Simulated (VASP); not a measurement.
OSZICAR of a VASP run on In31P31:

OSZICAR:
```
...
RMM:   4    -0.251614628092E+03   -0.69349E-03   -0.13061E-02   341   0.248E-01    0.329E-01
RMM:   5    -0.251613715352E+03    0.91274E-03   -0.33031E-03   313   0.121E-01    0.157E-01
RMM:   6    -0.251613847843E+03   -0.13249E-03   -0.29609E-03   315   0.839E-02    0.626E-02
RMM:   7    -0.251613753163E+03    0.94680E-04   -0.35156E-04   316   0.396E-02    0.421E-02
RMM:   8    -0.251613729740E+03    0.23423E-04   -0.26422E-04   312   0.251E-02    0.305E-02
RMM:   9    -0.251613730304E+03   -0.56439E-06   -0.11676E-04   312   0.168E-02    0.171E-02
RMM:  10    -0.251613725976E+03    0.43289E-05   -0.15406E-05   194   0.835E-03
   6 F= -.25161373E+03 E0= -.25158406E+03  d E =-.803638E-01
       N       E                     dE             d eps       ncg     rms          rms(c)
DAV:   1    -0.251394618932E+03    0.21911E+00   -0.26115E+01   316   0.810E+00    0.290E+00
RMM:   2    -0.251525714583E+03   -0.13110E+00   -0.15465E+00   312   0.249E+00    0.563E-01
RMM:   3    -0.251558232282E+03   -0.32518E-01   -0.32577E-01   329   0.119E+00    0.780E-01
RMM:   4    -0.251558773951E+03   -0.54167E-03   -0.43933E-02   328   0.498E-01    0.628E-01
RMM:   5    -0.251557641814E+03    0.11321E-02   -0.26334E-02   313   0.294E-01    0.139E-01
RMM:   6    -0.251557480193E+03    0.16162E-03   -0.43055E-03   328   0.146E-01    0.127E-01
RMM:   7    -0.251557345273E+03    0.13492E-03   -0.13551E-03   323   0.673E-02    0.118E-01
RMM:   8    -0.251557417126E+03   -0.71853E-04   -0.88951E-04   329   0.458E-02    0.327E-02
RMM:   9    -0.251557376537E+03    0.40589E-04   -0.18542E-04   310   0.248E-02    0.157E-02
RMM:  10    -0.251557383528E+03   -0.69913E-05   -0.64408E-05   277   0.143E-02
   7 F= -.25155738E+03 E0= -.25152538E+03  d E =-.240214E-01
       N       E                     dE             d eps       ncg     rms          rms(c)
DAV:   1    -0.251530368356E+03    0.27008E-01   -0.15483E+01   312   0.622E+00    0.171E+00
RMM:   2    -0.251602851289E+03   -0.72483E-01   -0.86011E-01   312   0.188E+00    0.396E-01
RMM:   3    -0.251621521708E+03   -0.18670E-01   -0.18027E-01   325   0.899E-01    0.540E-01
RMM:   4    -0.251623582736E+03   -0.20610E-02   -0.34022E-02   350   0.388E-01    0.533E-01
RMM:   5    -0.251621400721E+03    0.21820E-02   -0.55094E-03   314   0.167E-01    0.384E-01
RMM:   6    -0.251622108073E+03   -0.70735E-03   -0.26111E-02   335   0.199E-01    0.196E-01
RMM:   7    -0.251621018384E+03    0.10897E-02   -0.20442E-03   313   0.855E-02    0.116E-01
RMM:   8    -0.251620672543E+03    0.34584E-03   -0.43455E-03   328   0.782E-02    0.488E-02
RMM:   9    -0.251620651687E+03    0.20856E-04   -0.28505E-04   317   0.366E-02    0.331E-02
RMM:  10    -0.251620630830E+03    0.20858E-04   -0.65952E-05   251   0.164E-02    0.210E-02
RMM:  11    -0.251620624259E+03    0.65711E-05   -0.65958E-05   249   0.106E-02
   8 F= -.25162062E+03 E0= -.25159046E+03  d E =-.872621E-01
       N       E                     dE             d eps       ncg     rms          rms(c)
DAV:   1    -0.251640773037E+03   -0.20142E-01   -0.98452E-01   336   0.149E+00    0.382E-01
RMM:   2    -0.251645414967E+03   -0.46419E-02   -0.53147E-02   312   0.448E-01    0.911E-02
RMM:   3    -0.251646544030E+03   -0.11291E-02   -0.11134E-02   327   0.214E-01    0.117E-01
RMM:   4    -0.251646665785E+03   -0.12176E-03   -0.20261E-03   350   0.914E-02    0.117E-01
RMM:   5    -0.251646555090E+03    0.11070E-03   -0.31460E-04   310   0.390E-02    0.863E-02
RMM:   6    -0.251646519894E+03    0.35195E-04   -0.75010E-04   323   0.353E-02    0.265E-02
RMM:   7    -0.251646508413E+03    0.11482E-04   -0.62053E-05   269   0.165E-02    0.172E-02
RMM:   8    -0.251646498367E+03    0.10046E-04   -0.26764E-05   205   0.872E-03    0.114E-02
RMM:   9    -0.251646494978E+03    0.33887E-05   -0.21289E-05   205   0.626E-03
   9 F= -.25164649E+03 E0= -.25161584E+03  d E =-.258707E-01
       N       E                     dE             d eps       ncg     rms          rms(c)
DAV:   1    -0.251629748968E+03    0.16749E-01   -0.88317E+00   316   0.449E+00    0.132E+00
RMM:   2    -0.251672915649E+03   -0.43167E-01   -0.49372E-01   312   0.134E+00    0.286E-01
RMM:   3    -0.251683611537E+03   -0.10696E-01   -0.10590E-01   334   0.641E-01    0.385E-01
RMM:   4    -0.251684519007E+03   -0.90747E-03   -0.17514E-02   343   0.267E-01    0.413E-01
RMM:   5    -0.251683758901E+03    0.76011E-03   -0.26928E-03   323   0.115E-01    0.334E-01
RMM:   6    -0.251683257563E+03    0.50134E-03   -0.27933E-03   315   0.764E-02    0.975E-02
RMM:   7    -0.251683439499E+03   -0.18194E-03   -0.22511E-03   322   0.601E-02    0.112E-01
RMM:   8    -0.251683432438E+03    0.70605E-05   -0.29021E-04   325   0.304E-02    0.100E-01
RMM:   9    -0.251683240644E+03    0.19179E-03   -0.83745E-04   328   0.332E-02    0.463E-02
RMM:  10    -0.251683251809E+03   -0.11165E-04   -0.97729E-05   303   0.169E-02    0.314E-02
RMM:  11    -0.251683243854E+03    0.79548E-05   -0.20587E-05   202   0.783E-03
  10 F= -.25168324E+03 E0= -.25165100E+03  d E =-.626196E-01
       N       E                     dE             d eps       ncg     rms          rms(c)
DAV:   1    -0.251689923662E+03   -0.66719E-02   -0.33538E-01   352   0.971E-01    0.304E-01
RMM:   2    -0.251691710085E+03   -0.17864E-02   -0.22045E-02   312   0.305E-01    0.720E-02
RMM:   3    -0.251692140743E+03   -0.43066E-03   -0.46359E-03   328   0.146E-01    0.697E-02
RMM:   4    -0.251692173890E+03   -0.33147E-04   -0.77968E-04   343   0.629E-02    0.660E-02
RMM:   5    -0.251692117418E+03    0.56472E-04   -0.21745E-04   312   0.308E-02    0.300E-02
RMM:   6    -0.251692132413E+03   -0.14995E-04   -0.21518E-04   312   0.226E-02    0.180E-02
RMM:   7    -0.251692122049E+03    0.10364E-04   -0.23411E-05   202   0.107E-02    0.119E-02
RMM:   8    -0.251692117436E+03    0.46132E-05   -0.66992E-05   276   0.105E-02
  11 F= -.25169212E+03 E0= -.25166004E+03  d E =-.887358E-02
       N       E                     dE             d eps       ncg     rms          rms(c)
DAV:   1    -0.251693053684E+03   -0.93163E-03   -0.53207E-01   344   0.122E+00    0.375E-01
RMM:   2    -0.251695909642E+03   -0.28560E-02   -0.34453E-02   312   0.382E-01    0.868E-02
RMM:   3    -0.251696562353E+03   -0.65271E-03   -0.70537E-03   327   0.182E-01    0.893E-02
RMM:   4    -0.251696617223E+03   -0.54870E-04   -0.12276E-03   344   0.787E-02    0.855E-02
RMM:   5    -0.251696526806E+03    0.90418E-04   -0.34557E-04   313   0.388E-02    0.377E-02
RMM:   6    -0.251696550280E+03   -0.23474E-04   -0.32648E-04   312   0.280E-02    0.220E-02
RMM:   7    -0.251696534911E+03    0.15368E-04   -0.35991E-05   221   0.131E-02    0.144E-02
RMM:   8    -0.251696529304E+03    0.56073E-05   -0.10040E-04   290   0.130E-02    0.848E-03
RMM:   9    -0.251696526068E+03    0.32354E-05   -0.15148E-05   192   0.715E-03
  12 F= -.25169653E+03 E0= -.25166469E+03  d E =-.132822E-01
       N       E                     dE             d eps       ncg     rms          rms(c)
DAV:   1    -0.251698822907E+03   -0.22936E-02   -0.13250E-01   344   0.632E-01    0.197E-01
RMM:   2    -0.251699581428E+03   -0.75852E-03   -0.89877E-03   312   0.198E-01    0.441E-02
RMM:   3    -0.251699763623E+03   -0.18219E-03   -0.19231E-03   337   0.945E-02    0.494E-02
RMM:   4    -0.251699773004E+03   -0.93812E-05   -0.28318E-04   338   0.388E-02    0.442E-02
RMM:   5    -0.251699748817E+03    0.24187E-04   -0.72864E-05   297   0.187E-02    0.239E-02
RMM:   6    -0.251699752342E+03   -0.35241E-05   -0.10255E-04   295   0.153E-02    0.105E-02
RMM:   7    -0.251699748866E+03    0.34752E-05   -0.10733E-05   188   0.721E-03
  13 F= -.25169975E+03 E0= -.25166803E+03  d E =-.322280E-02
       N       E                     dE             d eps       ncg     rms          rms(c)
DAV:   1    -0.251698129102E+03    0.16232E-02   -0.35960E-01   312   0.104E+00    0.324E-01
RMM:   2    -0.251700231596E+03   -0.21025E-02   -0.24625E-02   312   0.327E-01    0.717E-02
RMM:   3    -0.251700712045E+03   -0.48045E-03   -0.50822E-03   333   0.156E-01    0.797E-02
RMM:   4    -0.251700746931E+03   -0.34886E-04   -0.84280E-04   342   0.657E-02    0.743E-02
RMM:   5    -0.251700678524E+03    0.68406E-04   -0.20808E-04   312   0.315E-02    0.372E-02
RMM:   6    -0.251700691176E+03   -0.12652E-04   -0.27153E-04   314   0.251E-02    0.178E-02
RMM:   7    -0.251700681426E+03    0.97506E-05   -0.28012E-05   219   0.118E-02
  14 F= -.25170068E+03 E0= -.25166916E+03  d E =-.415536E-02
       N       E                     dE             d eps       ncg     rms          rms(c)
DAV:   1    -0.251700737517E+03   -0.46341E-04   -0.36834E-02   336   0.332E-01    0.104E-01
RMM:   2    -0.251700930449E+03   -0.19293E-03   -0.23848E-03   312   0.102E-01    0.245E-02
RMM:   3    -0.251700985826E+03   -0.55377E-04   -0.55693E-04   340   0.496E-02    0.243E-02
RMM:   4    -0.251700987971E+03   -0.21446E-05   -0.73160E-05   290   0.200E-02
  15 F= -.25170099E+03 E0= -.25166941E+03  d E =-.446190E-02
       N       E                     dE             d eps       ncg     rms          rms(c)
DAV:   1    -0.251702335595E+03   -0.13498E-02   -0.15601E-01   312   0.689E-01    0.201E-01
RMM:   2    -0.251703155890E+03   -0.82030E-03   -0.10113E-02   312   0.212E-01    0.444E-02
RMM:   3    -0.251703381971E+03   -0.22608E-03   -0.23521E-03   340   0.102E-01    0.541E-02
RMM:   4    -0.251703391887E+03   -0.99161E-05   -0.31260E-04   342   0.409E-02    0.466E-02
RMM:   5    -0.251703363756E+03    0.28131E-04   -0.10323E-04   307   0.209E-02    0.216E-02
RMM:   6    -0.251703370538E+03   -0.67823E-05   -0.95315E-05   295   0.155E-02
  16 F= -.25170337E+03 E0= -.25167176E+03  d E =-.238257E-02
```

Problem. Which electronic solver shows in the log?

Solution. Two show: blocked Davidson (DAV) opens each new ionic step, and RMM-DIIS (RMM) then takes over. The INCAR had ALGO = Fast.

Problem. Can the final energy be trusted as converged?

Solution. Self-consistency was reached. It stopped with EDIFF = 1E-5, NELM = 100, NSW = 60 and EDIFFG = -0.03 after 16 ionic steps (PBE GGA, plane waves, VASP's PBE PAW potentials (set 64)). The supercell is sampled at Γ alone, which is coarse: total energies, pressure and levels can be off, energies of defects by several tenths of an eV.

The cell is a supercell with a defect, built from InP (zinc blende): vac_In-vac_P. The run is not spin-polarised, so no state with unpaired spins was tried.
